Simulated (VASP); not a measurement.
All values below come from LDA (Ceperley-Alder, Perdew-Zunger), VASP's LDA PAW potentials (set 64) (plane waves; VASP).

VASP input:

### INCAR
```
! general
SYSTEM  = NiSi2
PREC    = Accurate
ENCUT   = 500
LREAL   = .FALSE.
LASPH   = .TRUE.

! electronic loop
EDIFF   = 1E-6
NELM    = 100
ALGO    = Normal
LMAXMIX = 4

! smearing
ISMEAR  = 1
SIGMA   = 0.1

! ions
IBRION  = 2
NSW     = 40
ISIF    = 3
EDIFFG  = -0.02
PSTRESS = 100

! output
LWAVE   = .FALSE.
LCHARG  = .FALSE.
```

### POSCAR
```
NiSi2
1.0
  0.0000000000   2.6303411038   2.6303411038
  2.6303411038   0.0000000000   2.6303411038
  2.6303411038   2.6303411038   0.0000000000
Si Ni
2 1
Cartesian
  1.3151705519   1.3151705519   1.3151705519
  3.9455116557   3.9455116557   3.9455116557
  0.0000000000   0.0000000000   0.0000000000
```

### KPOINTS
```
kpoints
0
gamma
10 10 10
0 0 0
```

POTCAR, in this order: Si Ni (LDA.64 set). Program: vasp_std.

### Question
Estimate the energy per atom (σ→0) and the band gap (on the k-mesh).

### Answer

The energy per atom (σ→0) comes out as -6.613 eV/atom. The band gap (on the k-mesh) comes out as none (metal, semimetal or under 0.01 eV).

OSZICAR:
```
...
DAV:   8    -0.199145901768E+02   -0.54477E-02   -0.18980E+00  1859   0.220E+01    0.296E+00
DAV:   9    -0.198410291187E+02    0.73561E-01   -0.31671E-01  1466   0.131E+01    0.552E-01
DAV:  10    -0.198397487749E+02    0.12803E-02   -0.14354E-02  1653   0.258E+00    0.229E-01
DAV:  11    -0.198395914947E+02    0.15728E-03   -0.84149E-04  1782   0.348E-01    0.590E-02
DAV:  12    -0.198396059273E+02   -0.14433E-04   -0.49682E-05  1952   0.124E-01    0.234E-02
DAV:  13    -0.198395989258E+02    0.70015E-05   -0.17515E-05  1706   0.107E-01    0.728E-03
DAV:  14    -0.198395990314E+02   -0.10564E-06   -0.21105E-06  1121   0.141E-02
   1 F= -.17567875E+02 E0= -.17567056E+02  d E =-.175679E+02
```

The compound is NiSi2 in the fluorite structure. It was relaxed first under an external pressure of 10 GPa. With PSTRESS set, F and E0 in the last OSZICAR line include the pressure–volume term (they are enthalpies), while the energy per atom in the answer leaves it out. The run is not spin-polarised, so no magnetic state was tried.
